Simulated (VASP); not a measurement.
Level of theory: LDA (Ceperley-Alder, Perdew-Zunger), VASP's LDA PAW potentials (set 64) (plane waves; VASP).

A VASP calculation is set up with these files.

**INCAR**
```
SYSTEM = HgSe
PREC = Accurate
ENCUT = 500
EDIFF = 1E-6
NELM = 100
ALGO = Normal
LREAL = .FALSE.
LASPH = .TRUE.
ISMEAR = 1
SIGMA = 0.1
LMAXMIX = 6
LWAVE = .FALSE.
LCHARG = .FALSE.
IBRION = 2
ISIF = 3
NSW = 40
EDIFFG = -0.02
PSTRESS = 200
```

File KPOINTS:
```
K-points
0
G
11 11 11
0 0 0
```

File POSCAR:
```
HgSe
1.0
  0.0000000000   2.9158193291   2.9158193291
  2.9158193291   0.0000000000   2.9158193291
  2.9158193291   2.9158193291   0.0000000000
Hg Se
1 1
Direct
  0.0000000000   0.0000000000   0.0000000000
  0.2500000000   0.2500000000   0.2500000000
```

POTCAR, in this order: Hg Se (LDA.64 set). Program: vasp_std.

Task: What will the output report for the number of irreducible k-points (NKPTS), largest plane-wave count, number of space-group operations, FFT grid (NGX, NGY, NGZ)?

Result: 
```json
{
 "number of irreducible k-points (NKPTS)": "56",
 "largest_plane_wave_count": "1283",
 "number_of_space_group_operations": "24",
 "FFT grid (NGX, NGY, NGZ)": "30 × 30 × 30"
}
```

The compound is HgSe in the zinc blende structure. This run relaxes it under an external pressure of 20 GPa. Symmetry was kept, so distortions that lower it aren't found.
